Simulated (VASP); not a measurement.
Output of a VASP run:

**OSZICAR**
```
       N       E                     dE             d eps       ncg     rms          rms(c)
DAV:   1     0.198061011418E-01    0.19806E-01   -0.31493E+03   256   0.735E+02
DAV:   2    -0.171726278681E+02   -0.17192E+02   -0.16740E+02   384   0.765E+01
DAV:   3    -0.174347395022E+02   -0.26211E+00   -0.26211E+00   336   0.108E+01
DAV:   4    -0.174358203435E+02   -0.10808E-02   -0.10808E-02   392   0.839E-01
DAV:   5    -0.174358218206E+02   -0.14771E-05   -0.14770E-05   344   0.249E-02    0.512E+00
DAV:   6    -0.165841048031E+02    0.85172E+00   -0.92059E-01   272   0.607E+00    0.390E+00
DAV:   7    -0.164801197936E+02    0.10399E+00   -0.81700E-01   272   0.438E+00    0.139E+00
DAV:   8    -0.164447144716E+02    0.35405E-01   -0.38996E-01   272   0.365E+00    0.109E+00
DAV:   9    -0.164881685701E+02   -0.43454E-01   -0.56770E-02   288   0.150E+00    0.160E-01
DAV:  10    -0.164895161307E+02   -0.13476E-02   -0.22566E-03   368   0.488E-01    0.135E-01
DAV:  11    -0.164914404502E+02   -0.19243E-02   -0.66696E-04   264   0.241E-01    0.977E-02
DAV:  12    -0.164922152599E+02   -0.77481E-03   -0.76451E-04   272   0.280E-01    0.320E-02
DAV:  13    -0.164921106567E+02    0.10460E-03   -0.70636E-04   280   0.209E-01    0.247E-02
DAV:  14    -0.164920692880E+02    0.41369E-04   -0.36701E-05   320   0.716E-02    0.110E-02
DAV:  15    -0.164921519171E+02   -0.82629E-04   -0.52140E-05   272   0.598E-02    0.690E-03
DAV:  16    -0.164921517346E+02    0.18245E-06   -0.35440E-06   328   0.202E-02    0.165E-03
DAV:  17    -0.164921519273E+02   -0.19268E-06   -0.19906E-07   328   0.439E-03    0.155E-03
DAV:  18    -0.164921518234E+02    0.10389E-06   -0.96759E-08   208   0.300E-03    0.852E-04
DAV:  19    -0.164921520115E+02   -0.18810E-06   -0.51006E-08   152   0.275E-03    0.158E-04
DAV:  20    -0.164921519752E+02    0.36340E-07   -0.35093E-09   152   0.646E-04
   1 F= -.76057714E+01 E0= -.76053817E+01  d E =-.760577E+01
```

OUTCAR:
```
------------------------ aborting loop because EDIFF is reached ----------------------------------------
  FORCE on cell =-STRESS in cart. coord.  units (eV):
  Direction    XX          YY          ZZ          XY          YZ          ZX
  --------------------------------------------------------------------------------------
  Total        8.8972092      8.8972092      8.8972092     -0.0000000      0.0000000     -0.0000000
  in kB      300.3655704    300.3655704    300.3655704     -0.0000000      0.0000000     -0.0000000
  external PRESSURE =       0.3655704 kB  Pullay stress =     300.0000000 kB
  volume of cell :       47.46
      direct lattice vectors                 reciprocal lattice vectors
     0.000000000  2.873611678  2.873611678    -0.173997066  0.173997066  0.173997066
     2.873611678  0.000000000  2.873611678     0.173997066 -0.173997066  0.173997066
     2.873611678  2.873611678  0.000000000     0.173997066  0.173997066 -0.173997066
 POSITION                                       TOTAL-FORCE (eV/Angst)
 -----------------------------------------------------------------------------------
      1.43681      1.43681      1.43681         0.000000     -0.000000     -0.000000
      4.31042      4.31042      4.31042        -0.000000      0.000000      0.000000
      0.00000      0.00000      0.00000         0.000000     -0.000000     -0.000000
 -----------------------------------------------------------------------------------
    total drift:                                0.000000     -0.000000     -0.000000
  FREE ENERGIE OF THE ION-ELECTRON SYSTEM (eV)
  ---------------------------------------------------
  free  energy   TOTEN  =       -16.4921519752 eV

  energy  without entropy=      -16.4913725920  energy(sigma->0) =      -16.49176228
  enthalpy is  TOTEN    =        -7.6057714182 eV   P V=        8.8863805569

 reached required accuracy - stopping structural energy minimisation
```
(Selected blocks of OUTCAR.)

### POSCAR
```
Mg2Si
1
    0.0000000000     2.8736116783     2.8736116783
    2.8736116783     0.0000000000     2.8736116783
    2.8736116783     2.8736116783     0.0000000000
Mg Si
2 1
Direct
  0.2500000000   0.2500000000   0.2500000000
  0.7500000000   0.7500000000   0.7500000000
  0.0000000000   0.0000000000   0.0000000000
```

Problem. Write an INCAR and KPOINTS that could have produced this output.

Solution. Several could match; the one computed here: the input of the run itself, r2SCAN meta-GGA, plane waves, VASP's PBE PAW potentials (set 64).

### KPOINTS
```
kpoints
0
G
  6 6 6
0 0 0
```

INCAR:
```
ALGO = Normal
EDIFF = 1E-7
EDIFFG = -0.01
ENCUT = 480
IBRION = 2
ISIF = 3
ISMEAR = 0
LASPH = .TRUE.
LCHARG = .FALSE.
LMIXTAU = .TRUE.
LREAL = .FALSE.
LWAVE = .FALSE.
METAGGA = R2SCAN
NELM = 100
NSW = 40
PREC = Accurate
PSTRESS = 300
SIGMA = 0.05
SYSTEM = Mg2Si
```

POTCAR, in this order: Mg Si (PBE.64 set). Program: vasp_std.

The compound is Mg2Si in the antifluorite structure. It was relaxed first under an external pressure of 30 GPa. The k-mesh is coarse (spacing up to 0.32 per Å, 2π included), so the numbers may not be converged in it.
